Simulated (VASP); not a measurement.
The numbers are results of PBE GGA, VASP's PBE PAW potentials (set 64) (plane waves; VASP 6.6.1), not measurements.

VASP ran on this input.

### INCAR
```
SYSTEM = Nb(211) slab
PREC = Normal
ENCUT = 400
EDIFF = 1E-5
NELM = 100
ALGO = Normal
LREAL = .FALSE.
LASPH = .TRUE.
ISMEAR = 1
SIGMA = 0.1
GGA = PE
LMAXMIX = 4
LWAVE = .TRUE.
LCHARG = .FALSE.
NELMIN = 4
LDIPOL = .TRUE.
IDIPOL = 3
DIPOL = 0.5 0.5 0.5
IBRION = 2
ISIF = 2
NSW = 120
EDIFFG = -0.03
```

**POSCAR**
```
Nb(211) slab
1
    2.8653409868    -0.0000000000     0.0000000000
   -0.0000000000     4.6790822083     0.0000000000
   -0.0000000000     0.0000000000    29.8972198556
Nb
11
Direct
  0.3271185800   0.5000000000   0.2780697531
  0.6759143471   0.0000000000   0.3178251655
  0.9972707679   0.5000000000   0.3622664935
  0.3291336278   1.0000000000   0.4098600740
  0.6699320110   0.5000000000   0.4539308228
  1.0000000000   0.0000000000   0.5000000000
  0.3300679890   0.5000000000   0.5460691772
  0.6708663722   0.0000000000   0.5901399260
  0.0027292321   0.5000000000   0.6377335065
  0.3240856529   0.0000000000   0.6821748345
  0.6728814200   0.5000000000   0.7219302469
```

**KPOINTS**
```
Automatic mesh
0
gamma
  10 6 1
0 0 0
```

POTCAR, in this order: Nb_sv (PBE.64 set). Program: vasp_std.

Output of the run:

### OSZICAR
```
...
DAV:   1    -0.108329321192E+03    0.65732E-02   -0.14922E+00  4336   0.595E+00    0.207E-01
DAV:   2    -0.108337104788E+03   -0.77836E-02   -0.81994E-02  4565   0.137E+00    0.123E-01
DAV:   3    -0.108339741321E+03   -0.26365E-02   -0.97431E-03  6928   0.498E-01    0.264E-01
DAV:   4    -0.108337390031E+03    0.23513E-02   -0.65526E-03  6091   0.417E-01    0.846E-02
DAV:   5    -0.108337417820E+03   -0.27788E-04   -0.94490E-04  6616   0.148E-01    0.485E-02
DAV:   6    -0.108337397488E+03    0.20331E-04   -0.56200E-04  6648   0.138E-01    0.332E-02
DAV:   7    -0.108337374686E+03    0.22802E-04   -0.16449E-04  5552   0.739E-02    0.154E-02
DAV:   8    -0.108337373084E+03    0.16016E-05   -0.46311E-05  4152   0.399E-02
   7 F= -.10833737E+03 E0= -.10833570E+03  d E =-.446048E-02
       N       E                     dE             d eps       ncg     rms          rms(c)
DAV:   1    -0.108304033809E+03    0.33341E-01   -0.59789E+00  4336   0.119E+01    0.446E-01
DAV:   2    -0.108335595829E+03   -0.31562E-01   -0.33269E-01  4624   0.278E+00    0.250E-01
DAV:   3    -0.108348091651E+03   -0.12496E-01   -0.42803E-02  6968   0.107E+00    0.580E-01
DAV:   4    -0.108336621608E+03    0.11470E-01   -0.28701E-02  6107   0.875E-01    0.174E-01
DAV:   5    -0.108336837507E+03   -0.21590E-03   -0.41985E-03  6648   0.304E-01    0.115E-01
DAV:   6    -0.108336688652E+03    0.14886E-03   -0.28021E-03  6504   0.309E-01    0.699E-02
DAV:   7    -0.108336590435E+03    0.98217E-04   -0.81010E-04  7160   0.161E-01    0.336E-02
DAV:   8    -0.108336580733E+03    0.97020E-05   -0.20419E-04  5648   0.792E-02    0.234E-02
DAV:   9    -0.108336575808E+03    0.49252E-05   -0.51071E-05  4392   0.437E-02
   8 F= -.10833658E+03 E0= -.10833461E+03  d E =-.366320E-02
       N       E                     dE             d eps       ncg     rms          rms(c)
DAV:   1    -0.108321270096E+03    0.15311E-01   -0.30435E+00  4352   0.852E+00    0.275E-01
DAV:   2    -0.108338051428E+03   -0.16781E-01   -0.17064E-01  4705   0.196E+00    0.223E-01
DAV:   3    -0.108343471941E+03   -0.54205E-02   -0.27969E-02  6888   0.853E-01    0.414E-01
DAV:   4    -0.108337644512E+03    0.58274E-02   -0.12785E-02  6208   0.641E-01    0.128E-01
DAV:   5    -0.108337801143E+03   -0.15663E-03   -0.22788E-03  6648   0.238E-01    0.807E-02
DAV:   6    -0.108337757662E+03    0.43480E-04   -0.18526E-03  6784   0.247E-01    0.517E-02
DAV:   7    -0.108337666897E+03    0.90765E-04   -0.48033E-04  6776   0.127E-01    0.198E-02
DAV:   8    -0.108337669641E+03   -0.27434E-05   -0.82334E-05  4832   0.480E-02
   9 F= -.10833767E+03 E0= -.10833591E+03  d E =-.475704E-02
       N       E                     dE             d eps       ncg     rms          rms(c)
DAV:   1    -0.108329793200E+03    0.78737E-02   -0.20796E+00  4200   0.735E+00    0.231E-01
DAV:   2    -0.108357611276E+03   -0.27818E-01   -0.13761E-01  5008   0.207E+00    0.692E-01
DAV:   3    -0.108340198512E+03    0.17413E-01   -0.53191E-02  6006   0.127E+00    0.166E-01
DAV:   4    -0.108340010961E+03    0.18755E-03   -0.39547E-03  6558   0.284E-01    0.107E-01
DAV:   5    -0.108340026937E+03   -0.15976E-04   -0.70025E-04  6472   0.148E-01    0.607E-02
DAV:   6    -0.108340059954E+03   -0.33017E-04   -0.11064E-03  6395   0.190E-01    0.498E-02
DAV:   7    -0.108339975729E+03    0.84224E-04   -0.39162E-04  6747   0.115E-01    0.192E-02
DAV:   8    -0.108339973728E+03    0.20012E-05   -0.42121E-05  4328   0.380E-02
  10 F= -.10833997E+03 E0= -.10833820E+03  d E =-.230409E-02
       N       E                     dE             d eps       ncg     rms          rms(c)
DAV:   1    -0.108320916846E+03    0.19059E-01   -0.42043E+00  4208   0.105E+01    0.331E-01
DAV:   2    -0.108377150522E+03   -0.56234E-01   -0.27610E-01  5008   0.294E+00    0.988E-01
DAV:   3    -0.108342053374E+03    0.35097E-01   -0.10642E-01  6008   0.178E+00    0.240E-01
DAV:   4    -0.108341629484E+03    0.42389E-03   -0.80389E-03  6502   0.405E-01    0.154E-01
DAV:   5    -0.108341596767E+03    0.32717E-04   -0.11740E-03  6512   0.189E-01    0.723E-02
DAV:   6    -0.108341676852E+03   -0.80085E-04   -0.13855E-03  6659   0.212E-01    0.594E-02
DAV:   7    -0.108341564396E+03    0.11246E-03   -0.59546E-04  7256   0.139E-01    0.276E-02
DAV:   8    -0.108341561743E+03    0.26532E-05   -0.79731E-05  5091   0.510E-02
  11 F= -.10834156E+03 E0= -.10833978E+03  d E =-.389210E-02
       N       E                     dE             d eps       ncg     rms          rms(c)
DAV:   1    -0.108340957120E+03    0.60728E-03   -0.13717E-01  4232   0.189E+00    0.578E-02
DAV:   2    -0.108342855089E+03   -0.18980E-02   -0.93669E-03  4984   0.533E-01    0.182E-01
DAV:   3    -0.108341635115E+03    0.12200E-02   -0.35739E-03  6024   0.336E-01    0.416E-02
DAV:   4    -0.108341634690E+03    0.42556E-06   -0.26269E-04  6088   0.710E-02    0.283E-02
DAV:   5    -0.108341632670E+03    0.20199E-05   -0.24022E-05  3416   0.325E-02
  12 F= -.10834163E+03 E0= -.10833986E+03  d E =-.396303E-02
       N       E                     dE             d eps       ncg     rms          rms(c)
DAV:   1    -0.108338954872E+03    0.26798E-02   -0.53965E-01  4224   0.374E+00    0.116E-01
DAV:   2    -0.108345862533E+03   -0.69077E-02   -0.35310E-02  4992   0.104E+00    0.341E-01
DAV:   3    -0.108341639605E+03    0.42229E-02   -0.13236E-02  6008   0.638E-01    0.833E-02
DAV:   4    -0.108341599203E+03    0.40402E-04   -0.10110E-03  6726   0.143E-01    0.537E-02
DAV:   5    -0.108341598477E+03    0.72629E-06   -0.14199E-04  5552   0.643E-02    0.256E-02
DAV:   6    -0.108341611200E+03   -0.12724E-04   -0.19247E-04  5640   0.795E-02    0.238E-02
DAV:   7    -0.108341592492E+03    0.18709E-04   -0.79643E-05  4608   0.546E-02    0.868E-03
DAV:   8    -0.108341592465E+03    0.26288E-07   -0.95736E-06  2576   0.206E-02
  13 F= -.10834159E+03 E0= -.10833981E+03  d E =-.392282E-02
       N       E                     dE             d eps       ncg     rms          rms(c)
DAV:   1    -0.108340730736E+03    0.86176E-03   -0.18845E-01  4229   0.221E+00    0.695E-02
DAV:   2    -0.108343210494E+03   -0.24798E-02   -0.12595E-02  4984   0.615E-01    0.203E-01
DAV:   3    -0.108341665751E+03    0.15447E-02   -0.45628E-03  5985   0.396E-01    0.499E-02
DAV:   4    -0.108341652076E+03    0.13675E-04   -0.35290E-04  6414   0.860E-02    0.317E-02
DAV:   5    -0.108341653979E+03   -0.19031E-05   -0.60355E-05  4456   0.462E-02
  14 F= -.10834165E+03 E0= -.10833988E+03  d E =-.398434E-02
       N       E                     dE             d eps       ncg     rms          rms(c)
DAV:   1    -0.108341588306E+03    0.63770E-04   -0.13576E-02  4270   0.592E-01    0.217E-02
DAV:   2    -0.108341760465E+03   -0.17216E-03   -0.99908E-04  5056   0.180E-01    0.538E-02
DAV:   3    -0.108341664541E+03    0.95924E-04   -0.44731E-04  5928   0.120E-01    0.242E-02
DAV:   4    -0.108341649244E+03    0.15297E-04   -0.75588E-05  4456   0.482E-02    0.114E-02
DAV:   5    -0.108341647835E+03    0.14088E-05   -0.76580E-06  2640   0.213E-02
  15 F= -.10834165E+03 E0= -.10833987E+03  d E =-.397819E-02
       N       E                     dE             d eps       ncg     rms          rms(c)
DAV:   1    -0.108338272657E+03    0.33766E-02   -0.82089E-01  4168   0.452E+00    0.142E-01
DAV:   2    -0.108345504219E+03   -0.72316E-02   -0.46893E-02  4688   0.116E+00    0.306E-01
DAV:   3    -0.108342747608E+03    0.27566E-02   -0.13069E-02  6064   0.617E-01    0.122E-01
DAV:   4    -0.108342436155E+03    0.31145E-03   -0.18556E-03  6274   0.227E-01    0.692E-02
DAV:   5    -0.108342433415E+03    0.27407E-05   -0.45325E-04  6152   0.131E-01    0.567E-02
DAV:   6    -0.108342399113E+03    0.34301E-04   -0.27975E-04  6136   0.119E-01    0.167E-02
DAV:   7    -0.108342398399E+03    0.71410E-06   -0.90105E-05  5779   0.524E-02
  16 F= -.10834240E+03 E0= -.10834062E+03  d E =-.750564E-03
```

OUTCAR:
```
------------------------ aborting loop because EDIFF is reached ----------------------------------------
  FORCE on cell =-STRESS in cart. coord.  units (eV):
  Direction    XX          YY          ZZ          XY          YZ          ZX
  --------------------------------------------------------------------------------------
  Total       -5.5698858     -4.2696337     -1.4898362      0.0000000      0.0000000      0.5761322
  in kB      -22.2632767    -17.0660656     -5.9549936      0.0000000      0.0000000      2.3028464
  external PRESSURE =     -15.0947787 kB  Pullay stress =       0.0000000 kB
  volume of cell :      400.84
      direct lattice vectors                 reciprocal lattice vectors
     2.865340987  0.000000000  0.000000000     0.348998602  0.000000000  0.000000000
     0.000000000  4.679082208  0.000000000     0.000000000  0.213717126  0.000000000
     0.000000000  0.000000000 29.897219856     0.000000000  0.000000000  0.033447926
 POSITION                                       TOTAL-FORCE (eV/Angst)
 -----------------------------------------------------------------------------------
      0.86820      2.33954      8.35933        -0.001135      0.000000      0.018589
      1.93620      0.00000      9.52889        -0.018704      0.000000      0.013797
      2.85926      2.33954     10.86502        -0.016676      0.000000      0.000385
      0.95760      0.00000     12.25436        -0.026213      0.000000      0.000017
      1.95012      2.33954     13.56883        -0.016175      0.000000      0.001764
      0.00000      0.00000     14.94861         0.000000      0.000000      0.000000
      0.91522      2.33954     16.32839         0.016175      0.000000     -0.001764
      1.90775      4.67908     17.64286         0.026213     -0.000000     -0.000017
      0.00609      2.33954     19.03220         0.016676      0.000000     -0.000385
      0.92915      0.00000     20.36833         0.018704     -0.000000     -0.013797
      1.99715      2.33954     21.53789         0.001135      0.000000     -0.018589
 -----------------------------------------------------------------------------------
    total drift:                               -0.000000      0.000000     -0.000000
  FREE ENERGIE OF THE ION-ELECTRON SYSTEM (eV)
  ---------------------------------------------------
  free  energy   TOTEN  =      -108.3423983993 eV

  energy  without entropy=     -108.3370532242  energy(sigma->0) =     -108.34061667

 reached required accuracy - stopping structural energy minimisation
```
(Selected blocks of OUTCAR.)

CONTCAR:
```
Nb(211) slab
   1.00000000000000
     2.8653409868000002    0.0000000000000000    0.0000000000000000
     0.0000000000000000    4.6790822082999997    0.0000000000000000
     0.0000000000000000    0.0000000000000000   29.8972198555999995
  Nb
    11
Direct
     0.3029990477065404    0.5000000000000000    0.2796022026280181
     0.6757295733792191    0.0000000000000000    0.3187217323948460
     0.9978760578459320    0.5000000000000000    0.3634123814675770
     0.3341994891269772    0.0000000000000000    0.4098829456151347
     0.6805882324550120    0.5000000000000000    0.4538493644696930
     0.0000000000000000    0.0000000000000000    0.5000000000000000
     0.3194117675449880    0.5000000000000000    0.5461506355303070
     0.6658005108730228    1.0000000000000000    0.5901170543848654
     0.0021239421540679    0.5000000000000000    0.6365876185324232
     0.3242704266207807    0.0000000000000000    0.6812782676051539
     0.6970009522934597    0.5000000000000000    0.7203977973719818
```

### OUTCAR
```
 val. band max:        3.7435894508   @ k =   0.3000   0.3333   0.0000

 cond. band min:       3.7485992613   @ k =   0.5000   0.1667   0.0000


 Fermi energy:         3.7475124633

 k-point     1 :       0.0000    0.0000    0.0000
  band No.  band energies     occupation
      1     -50.8723      2.00000
      2     -50.8723      2.00000
      3     -50.6487      2.00000
      4     -50.6385      2.00000
      5     -50.6005      2.00000
      6     -50.5565      2.00000
      7     -50.4604      2.00000
      8     -50.4147      2.00000
      9     -50.4122      2.00000
     10     -50.4075      2.00000
     11     -50.3657      2.00000
     12     -27.3912      2.00000
     13     -27.3833      2.00000
     14     -27.3058      2.00000
     15     -27.2943      2.00000
     16     -27.1869      2.00000
     17     -27.0235      2.00000
     18     -27.0222      2.00000
     19     -26.9408      2.00000
     20     -26.8219      2.00000
     21     -26.7902      2.00000
     22     -26.7489      2.00000
     23     -26.6281      2.00000
     24     -26.5772      2.00000
     25     -26.5505      2.00000
     26     -26.4613      2.00000
     27     -26.4570      2.00000
     28     -26.3970      2.00000
     29     -26.3383      2.00000
     30     -26.3023      2.00000
     31     -26.2262      2.00000
     32     -26.2042      2.00000
     33     -26.1948      2.00000
     34     -26.1756      2.00000
     35     -26.1130      2.00000
     36     -26.1066      2.00000
     37     -26.0803      2.00000
     38     -26.0647      2.00000
     39     -26.0609      2.00000
     40     -26.0349      2.00000
     41     -26.0018      2.00000
     42     -25.9889      2.00000
     43     -25.9820      2.00000
     44     -25.9732      2.00000
     45      -1.9969      2.00000
     46      -1.4814      2.00000
     47      -0.7005      2.00000
     48       0.1256      2.00000
     49       0.1920      2.00000
     50       0.5904      2.00000
     51       0.8415      2.00000
...
```

The cell is a thin slab with vacuum, built from Nb (bcc): (211) face.
